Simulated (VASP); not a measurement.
# LiRu: structure and properties in VASP

What structure does LiRu take at this level, and what are its properties? The steps: full relaxation (revPBE), second relaxation, density, ELF and potential (revPBE), band structure (revPBE), total and projected DOS (revPBE), independent-particle dielectric function (revPBE) and core levels (revPBE). The cell is invented: it takes the structure of COD entry 1539571, LiPd (space group 221 there), with some of its atoms replaced by other elements, volume scaled by an estimate. It may not be a known or stable phase. Left out of this account: at least 1 further run (elastic: elastic constants of a metal on too coarse a mesh).

Program: VASP 6.6.1. Level of theory: revPBE; plane waves and PAW (Ru_pv, Li_sv); invented cell. Results are calculated unless marked as measured.

### 1. Starting point

Before any relaxation, the start is as follows. It takes space group Pm-3m (No. 221, cubic). The conventional cell has a = 2.938 Å, b = 2.938 Å, c = 2.938 Å, α = 90.00°, β = 90.00°, γ = 90.00°. Nearest to Ru lie 8 Li at 2.54 Å. Nearest to Li lie 8 Ru at 2.54 Å. It derives from LiPd. It takes the structure of COD entry 1539571, LiPd (space group 221 there), with some of its atoms replaced by other elements, volume scaled by an estimate. Farther neighbours are not listed.

Structure file:

```cif
data_structure
_symmetry_space_group_name_H-M 'Pm-3m'
_symmetry_Int_Tables_number 221
_cell_length_a 2.9377
_cell_length_b 2.9377
_cell_length_c 2.9377
_cell_angle_alpha 90.000
_cell_angle_beta 90.000
_cell_angle_gamma 90.000
_cell_volume 25.35
loop_
_atom_site_label
_atom_site_type_symbol
_atom_site_symmetry_multiplicity
_atom_site_Wyckoff_symbol
_atom_site_fract_x
_atom_site_fract_y
_atom_site_fract_z
_atom_site_occupancy
Ru1 Ru 1 b 0.50000 0.50000 0.50000 1
Li1 Li 1 a 0.00000 0.00000 0.00000 1
```

### 2. Full relaxation (revPBE)

Properties are meant for the cell that this level of theory prefers, so cell and atoms are relaxed first (ISIF = 3) until forces and stress are small; EDIFFG sets the threshold. revPBE by itself binds more weakly than PBE and expands cells; dispersion terms fitted to it are the larger for that.

Contents of INCAR:

```
SYSTEM = LiRu
PREC = Accurate
ENCUT = 650
EDIFF = 1E-06
NELM = 100
ISMEAR = 0
SIGMA = 0.05
LREAL = .FALSE.
ALGO = Normal
GGA = RE
NBANDS = 14
LORBIT = 11
LWAVE = .FALSE.
LCHARG = .FALSE.
IBRION = 2
NSW = 60
ISIF = 3
EDIFFG = -0.01
```

Contents of POSCAR:

```
LiRu
1.0
    2.9376750000      0.0000000000      0.0000000000
    0.0000000000      2.9376750000      0.0000000000
    0.0000000000      0.0000000000      2.9376750000
Ru Li
1 1
Direct
    0.5000000000      0.5000000000      0.5000000000
    0.0000000000      0.0000000000      0.0000000000
```

Contents of KPOINTS:

```
Automatic mesh
0
Gamma
8 8 8
0 0 0
```

PAW data sets: Ru_pv and Li_sv (PBE family, release 64).

The run is started by

```
$ mpirun -np 1 vasp_std
```

Output:

```text
[banner, memory and clock lines left out]
running    1 mpi-ranks, on    1 nodes
 distrk:  each k-point on    1 cores,    1 groups
 distr:  one band on    1 cores,    1 groups

 POSCAR found type information on POSCAR RuLi
 POSCAR found :  2 types and       2 ions
|                                                                             |
|               ----> ADVICE to this user running VASP <----                  |
|                                                                             |
|     You enforced a specific xc type in the INCAR file but a different       |
|     [... a line on the potential file left out ...]
|     I HOPE YOU KNOW WHAT YOU ARE DOING!                                     |
|                                                                             |

 LDA part: xc-table for (Slater+PW92), standard interpolation
 POSCAR, INCAR and KPOINTS ok, starting setup
 FFT: planning ... GRIDC
 FFT: planning ... GRID_SOFT
 FFT: planning ... GRID
 WAVECAR not read
 entering main loop
       N       E                     dE             d eps       ncg     rms          rms(c)
DAV:   1     0.142332724714E+03    0.14233E+03   -0.10489E+04   980   0.147E+03
DAV:   2    -0.725931618257E+01   -0.14959E+03   -0.14412E+03  1076   0.361E+02
DAV:   3    -0.101281194939E+02   -0.28688E+01   -0.28327E+01  1344   0.507E+01
DAV:   4    -0.101849299990E+02   -0.56811E-01   -0.56797E-01  1242   0.639E+00
DAV:   5    -0.101860138937E+02   -0.10839E-02   -0.10834E-02  1352   0.781E-01    0.799E+00
DAV:   6    -0.938907827768E+01    0.79694E+00   -0.31942E+00  1112   0.191E+01    0.179E+00
DAV:   7    -0.934665336140E+01    0.42425E-01   -0.23628E-01  1108   0.503E+00    0.629E-01
DAV:   8    -0.934642318469E+01    0.23018E-03   -0.54813E-03  1302   0.701E-01    0.256E-01
DAV:   9    -0.934689798297E+01   -0.47480E-03   -0.12921E-03  1264   0.370E-01    0.384E-02
DAV:  10    -0.934690337618E+01   -0.53932E-05   -0.64300E-05  1290   0.740E-02    0.107E-02
DAV:  11    -0.934690183229E+01    0.15439E-05   -0.89582E-06  1208   0.318E-02    0.167E-03
DAV:  12    -0.934690198033E+01   -0.14805E-06   -0.23040E-07   928   0.522E-03
   1 F= -.93469020E+01 E0= -.93461283E+01  d E =-.934690E+01
 curvature:   0.00 expect dE= 0.000E+00 dE for cont linesearch  0.000E+00
 trial: gam= 0.00000 g(F)=  0.000E+00 g(S)=  0.118E-01 ort = 0.000E+00 (trialstep = 0.100E+01)
 search vector abs. value=  0.118E-01
 bond charge predicted
       N       E                     dE             d eps       ncg     rms          rms(c)
DAV:   1    -0.967283414838E+01   -0.32593E+00   -0.40810E+00  1004   0.244E+01    0.430E+00
DAV:   2    -0.936618104056E+01    0.30665E+00   -0.12730E+00   980   0.123E+01    0.136E+00
DAV:   3    -0.935107424292E+01    0.15107E-01   -0.49053E-02  1100   0.257E+00    0.521E-01
DAV:   4    -0.935177974896E+01   -0.70551E-03   -0.62540E-03  1170   0.603E-01    0.636E-02
DAV:   5    -0.935186492826E+01   -0.85179E-04   -0.55296E-04  1154   0.233E-01    0.402E-02
DAV:   6    -0.935188895910E+01   -0.24031E-04   -0.42749E-05  1346   0.634E-02    0.119E-02
DAV:   7    -0.935188902756E+01   -0.68454E-07   -0.20909E-06  1224   0.133E-02
   2 F= -.93518890E+01 E0= -.93511534E+01  d E =-.498705E-02
 trial-energy change:   -0.004987  1 .order   -0.004757   -0.011793    0.002280
 step:   0.8505(harm=  0.8380)  dis= 0.00000  next Energy=    -9.352059 (dE=-0.516E-02)
 bond charge predicted
       N       E                     dE             d eps       ncg     rms          rms(c)
DAV:   1    -0.935917814105E+01   -0.72892E-02   -0.92624E-02   992   0.371E+00    0.611E-01
DAV:   2    -0.935239736080E+01    0.67808E-02   -0.30876E-02   980   0.187E+00    0.185E-01
DAV:   3    -0.935204556793E+01    0.35179E-03   -0.10579E-03  1082   0.363E-01    0.681E-02
DAV:   4    -0.935205416723E+01   -0.85993E-05   -0.16751E-04  1224   0.961E-02    0.108E-02
DAV:   5    -0.935205491497E+01   -0.74774E-06   -0.13521E-05  1100   0.437E-02    0.618E-03
DAV:   6    -0.935205612302E+01   -0.12080E-05   -0.63092E-07   834   0.101E-02    0.183E-03
DAV:   7    -0.935205593932E+01    0.18370E-06   -0.25668E-07   520   0.468E-03
   3 F= -.93520559E+01 E0= -.93513160E+01  d E =-.515396E-02
 curvature:  -0.42 expect dE=-0.954E-11 dE for cont linesearch -0.954E-11
 trial: gam= 0.00000 g(F)=  0.311E-65 g(S)=  0.229E-10 ort =-0.520E-06 (trialstep = 0.970E+00)
 search vector abs. value=  0.123E-09
 reached required accuracy - stopping structural energy minimisation
```

Run time: 16 s. Hardware: 1 MPI rank of AMD EPYC 9R14 (Zen 4), shared host; peak memory 0.12 GiB.

The logs omit lines about the potential files and the build; timing stands in the text.

Parts of OUTCAR (step 2):

```text
ion  position               nearest neighbor table
   1  0.500  0.500  0.500-   2 2.54   2 2.54   2 2.54   2 2.54   2 2.54   2 2.54   2 2.54   2 2.54

  LATTYP: Found a simple cubic cell.
 ALAT       =     2.9376750000

 Subroutine GETGRP returns: Found 48 space group operations
 (whereof 48 operations were pure point group operations)

The static configuration has the point symmetry O_h .

 Found     35 irreducible k-points:

   k-points           NKPTS =     35   k-points in BZ     NKDIM =     35   number of bands    NBANDS=     14

   dimension x,y,z NGX =    24 NGY =   24 NGZ =   24
   dimension x,y,z NGXF=    48 NGYF=   48 NGZF=   48

   ENCUT  =  650.0 eV  47.77 Ry    6.91 a.u.   6.11  6.11  6.11*2*pi/ulx,y,z

   NELECT =      17.0000    total number of electrons

 k-points in reciprocal lattice and weights: Automatic mesh
   0.00000000  0.00000000  0.00000000       0.002
   0.12500000  0.00000000  0.00000000       0.012
   0.25000000  0.00000000  0.00000000       0.012
   0.37500000  0.00000000  0.00000000       0.012
   0.50000000  0.00000000  0.00000000       0.006
   0.12500000  0.12500000  0.00000000       0.023
   0.25000000  0.12500000  0.00000000       0.047
   0.37500000  0.12500000  0.00000000       0.047
   0.50000000  0.12500000  0.00000000       0.023
[...]
0.50000000  0.50000000  0.37500000       0.012
   0.50000000  0.50000000  0.50000000       0.002

 average (electrostatic) potential at core
       1 -71.6573       2 -56.1789

 E-fermi :   7.4154

 k-point     1 :       0.0000    0.0000    0.0000
  band No.  band energies     occupation
    ...
      3     -34.4388      2.00000
      4     -34.4388      2.00000
      5       2.0023      2.00000
      6       4.3193      2.00000
      7       4.3193      2.00000
      8       8.1134      0.00000
      9       8.1134      0.00000
     10       8.1134      0.00000
     11      16.7058      0.00000
     12      16.7058      0.00000
    ...

 k-point     2 :       0.1250    0.0000    0.0000
  band No.  band energies     occupation
    ...
      3     -34.4356      2.00000
      4     -34.4356      2.00000
      5       2.2493      2.00000
      6       4.3901      2.00000
      7       4.5312      2.00000
      8       7.8246      0.00000
      9       7.8246      0.00000
     10       8.1355      0.00000
     11      15.6872      0.00000
     12      17.2894      0.00000
    ...

 k-point     3 :       0.2500    0.0000    0.0000
  band No.  band energies     occupation
    ...
      5       2.7648      2.00000
      6       4.5676      2.00000
      7       5.2818      2.00000
      8       7.2197      2.00000
      9       7.2197      2.00000
     10       8.1894      0.00000
     11      13.7417      0.00000
     12      18.7878      0.00000
     13      18.7878      0.00000
     14      19.3799      0.00000

  Total        0.0000178      0.0000178      0.0000178     -0.0000000     -0.0000000     -0.0000000
  in kB        0.0011525      0.0011525      0.0011525     -0.0000000     -0.0000000     -0.0000000
  external PRESSURE =       0.0011525 kB  Pullay stress =       0.0000000 kB

  energy-cutoff  :      650.00
  volume of cell :       24.73
      direct lattice vectors                 reciprocal lattice vectors
     2.913345717 -0.000000000  0.000000000     0.343247969  0.000000000  0.000000000
    -0.000000000  2.913345717  0.000000000     0.000000000  0.343247969  0.000000000
    -0.000000000 -0.000000000  2.913345717    -0.000000000 -0.000000000  0.343247969

 POSITION                                       TOTAL-FORCE (eV/Angst)
 -----------------------------------------------------------------------------------
      1.45667      1.45667      1.45667         0.000000     -0.000000      0.000000
      0.00000      0.00000      0.00000        -0.000000      0.000000      0.000000
 -----------------------------------------------------------------------------------
    total drift:                                0.000000     -0.000000     -0.000000

  FREE ENERGIE OF THE ION-ELECTRON SYSTEM (eV)
  ---------------------------------------------------
  free  energy   TOTEN  =        -9.3520559393 eV

  energy  without entropy=       -9.3505760538  energy(sigma->0) =       -9.35131600

 reached required accuracy - stopping structural energy minimisation

 total charge
# of ion       s       p       d       tot
------------------------------------------
    1        0.361   6.129   6.034  12.525
    2        2.062   0.112   0.000   2.173
--------------------------------------------------
tot          2.423   6.241   6.034  14.698

[... 3 further parts left out ...]
```

This run has no spin polarisation. Its electron count is odd, so without a moment it is a metal by construction. The k-mesh is coarse for a metal. The PAW data sets were made with PBE, which is usual practice but a small mismatch for other functionals. The run keeps the 48 symmetry operations of its start, so it cannot find a distortion of lower symmetry.

The steps of the relaxation:

| step | energy less that of the first step (eV) | largest force (eV/Å) | pressure (GPa) | volume (Å³) |
| --- | --- | --- | --- | --- |
| 1 | 0.0000 | 0.0000 | -2.55 | 25.35 |
| 2 | -0.0050 | 0.0000 | 0.51 | 24.62 |
| 3 | -0.0052 | 0.0000 | 0.00 | 24.73 |

| conventional cell, symmetrised | before | after | change |
| --- | --- | --- | --- |
| a (Å) | 2.938 | 2.913 | -0.8 % |
| b (Å) | 2.938 | 2.913 | -0.8 % |
| c (Å) | 2.938 | 2.913 | -0.8 % |
| volume (Å³/atom) | 12.68 | 12.36 | -2.5 % |

Final coordinates:

```
Ru Li
1.0
     2.91335    0.00000    0.00000
     0.00000    2.91335    0.00000
     0.00000    0.00000    2.91335
Ru Li
1 1
Direct
  0.50000 0.50000 0.50000
  0.00000 0.00000 0.00000
```

This step gave:

```
electrons                              : 17
bands                                  : 14
irreducible k-points                   : 35
symmetry operations                    : 48
free energy (TOTEN)                    : -9.352 eV
energy at zero smearing                : -9.351 eV
Fermi energy                           : 7.415 eV
pressure                               : 1.15e-4 GPa
metallic, judged on the points sampled : yes
SCF cycles over all ionic steps        : 26
```

It ends with forces that vanish by symmetry and a pressure of 0.00 GPa.

### 3. Second relaxation

The basis stayed that of the start cell while the cell moved. A rerun from the cell reached resets it; the error of the finite cutoff stays.

INCAR is that of step 2.

Contents of POSCAR:

```
LiRu
1.0
    2.9133457172      0.0000000000      0.0000000000
    0.0000000000      2.9133457172      0.0000000000
    0.0000000000      0.0000000000      2.9133457172
Ru Li
1 1
Direct
    0.5000000000      0.5000000000      0.5000000000
    0.0000000000      0.0000000000      0.0000000000
```

KPOINTS is that of step 2.

The run is started by

```
$ mpirun -np 1 vasp_std
```

Output:

```text
[banner, memory and clock lines left out]
running    1 mpi-ranks, on    1 nodes
 distrk:  each k-point on    1 cores,    1 groups
 distr:  one band on    1 cores,    1 groups

 POSCAR found type information on POSCAR RuLi
 POSCAR found :  2 types and       2 ions
 [... a notice as in an earlier step ...]

 LDA part: xc-table for (Slater+PW92), standard interpolation
 POSCAR, INCAR and KPOINTS ok, starting setup
 FFT: planning ... GRIDC
 FFT: planning ... GRID_SOFT
 FFT: planning ... GRID
 WAVECAR not read
 entering main loop
       N       E                     dE             d eps       ncg     rms          rms(c)
DAV:   1     0.142068777463E+03    0.14207E+03   -0.10449E+04   980   0.145E+03
DAV:   2    -0.715534766426E+01   -0.14922E+03   -0.14309E+03  1046   0.368E+02
DAV:   3    -0.101041952125E+02   -0.29488E+01   -0.29051E+01  1370   0.514E+01
DAV:   4    -0.101860891822E+02   -0.81894E-01   -0.81866E-01  1162   0.729E+00
DAV:   5    -0.101882532528E+02   -0.21641E-02   -0.21630E-02  1412   0.100E+00    0.826E+00
DAV:   6    -0.938750253502E+01    0.80075E+00   -0.31354E+00  1100   0.190E+01    0.167E+00
DAV:   7    -0.935006264178E+01    0.37440E-01   -0.18220E-01  1132   0.480E+00    0.638E-01
DAV:   8    -0.935025985406E+01   -0.19721E-03   -0.83613E-03  1236   0.753E-01    0.239E-01
DAV:   9    -0.935078579247E+01   -0.52594E-03   -0.12998E-03  1292   0.359E-01    0.426E-02
DAV:  10    -0.935079741055E+01   -0.11618E-04   -0.83550E-05  1274   0.852E-02    0.146E-02
DAV:  11    -0.935079430292E+01    0.31076E-05   -0.12588E-05  1230   0.380E-02    0.206E-03
DAV:  12    -0.935079461322E+01   -0.31030E-06   -0.83611E-07   912   0.912E-03
   1 F= -.93507946E+01 E0= -.93500542E+01  d E =-.935079E+01
 curvature:   0.00 expect dE= 0.000E+00 dE for cont linesearch  0.000E+00
 trial: gam= 0.00000 g(F)=  0.000E+00 g(S)=  0.600E-05 ort = 0.000E+00 (trialstep = 0.100E+01)
 search vector abs. value=  0.600E-05
 reached required accuracy - stopping structural energy minimisation
```

Run time: 8.2 s. Hardware: 1 MPI rank; peak memory 0.12 GiB.

From OUTCAR (step 3):

```text
  LATTYP: Found a simple cubic cell.
 ALAT       =     2.9133457172

The static configuration has the point symmetry O_h .

 Found     35 irreducible k-points:

   ENCUT  =  650.0 eV  47.77 Ry    6.91 a.u.   6.06  6.06  6.06*2*pi/ulx,y,z

   NELECT =      17.0000    total number of electrons

 E-fermi :   7.4154

 k-point     1 :       0.0000    0.0000    0.0000
  band No.  band energies     occupation
    ...
      3     -34.4391      2.00000
      4     -34.4391      2.00000
      5       2.0031      2.00000
      6       4.3192      2.00000
      7       4.3192      2.00000
      8       8.1132      0.00000
      9       8.1132      0.00000
     10       8.1132      0.00000
     11      16.7059      0.00000
     12      16.7059      0.00000
    ...

 k-point     2 :       0.1250    0.0000    0.0000
  band No.  band energies     occupation
    ...
      3     -34.4358      2.00000
      4     -34.4358      2.00000
      5       2.2503      2.00000
      6       4.3899      2.00000
      7       4.5311      2.00000
      8       7.8244      0.00000
      9       7.8244      0.00000
     10       8.1353      0.00000
     11      15.6874      0.00000
     12      17.2895      0.00000
    ...

  Total        0.0091031      0.0091031      0.0091031      0.0000000      0.0000000      0.0000000
  in kB        0.5898240      0.5898240      0.5898240      0.0000000      0.0000000      0.0000000
  external PRESSURE =       0.5898240 kB  Pullay stress =       0.0000000 kB

  energy-cutoff  :      650.00
  volume of cell :       24.73
      direct lattice vectors                 reciprocal lattice vectors
     2.913345717  0.000000000  0.000000000     0.343247969  0.000000000  0.000000000
     0.000000000  2.913345717  0.000000000     0.000000000  0.343247969  0.000000000
     0.000000000  0.000000000  2.913345717     0.000000000  0.000000000  0.343247969

 POSITION                                       TOTAL-FORCE (eV/Angst)
 -----------------------------------------------------------------------------------
      1.45667      1.45667      1.45667         0.000000      0.000000      0.000000
      0.00000      0.00000      0.00000         0.000000      0.000000      0.000000
 -----------------------------------------------------------------------------------
    total drift:                                0.000000     -0.000000     -0.000000

  FREE ENERGIE OF THE ION-ELECTRON SYSTEM (eV)
  ---------------------------------------------------
  free  energy   TOTEN  =        -9.3507946132 eV

  energy  without entropy=       -9.3493138838  energy(sigma->0) =       -9.35005425

 total charge
# of ion       s       p       d       tot
------------------------------------------
    1        0.361   6.129   6.035  12.525
    2        2.062   0.112   0.000   2.173
--------------------------------------------------
tot          2.423   6.241   6.035  14.698

[... 5 parts as in an earlier step ...]

[... 6 further parts left out ...]
```

CONTCAR:

```
LiRu
   1.00000000000000
     2.9133457171999999    0.0000000000000000    0.0000000000000000
     0.0000000000000000    2.9133457171999999    0.0000000000000000
     0.0000000000000000    0.0000000000000000    2.9133457171999999
  Ru              Li
     1     1
Direct
     0.5000000000000000    0.5000000000000000    0.5000000000000000
     0.0000000000000000    0.0000000000000000    0.0000000000000000
```

Little changed from the start: no atom moved by 0.005 Å and no cell edge by 0.1 %.

This step gave:

```
free energy (TOTEN)             : -9.351 eV
energy at zero smearing         : -9.350 eV
pressure                        : 0.05898 GPa
SCF cycles over all ionic steps : 12
```

It ends with forces that vanish by symmetry and a pressure of 0.06 GPa. The volume moved by under 0.01 %: the run met its threshold at the first step.

(Part 1 of 3 ends here.)

[Lines on the potential files, build, host, timing and source positions are cut from VASP's logs without a mark.]

[Logs are printed without paths, hosts, clocks, repeated set-up lines and the standing remarks that a program may print on its own settings, such as how far it seeks lower states.]

[Hosts, paths, dates, database ids (printed as entryN), source tags and the programs' standing remarks are cut or masked in the printed files.]

[A measured line is paired with the nearest computed mode of its activity, which favours agreement.]

[In band tables of VASP the shares of atoms and orbitals are scaled to a sum of 1 inside the atoms' spheres.]
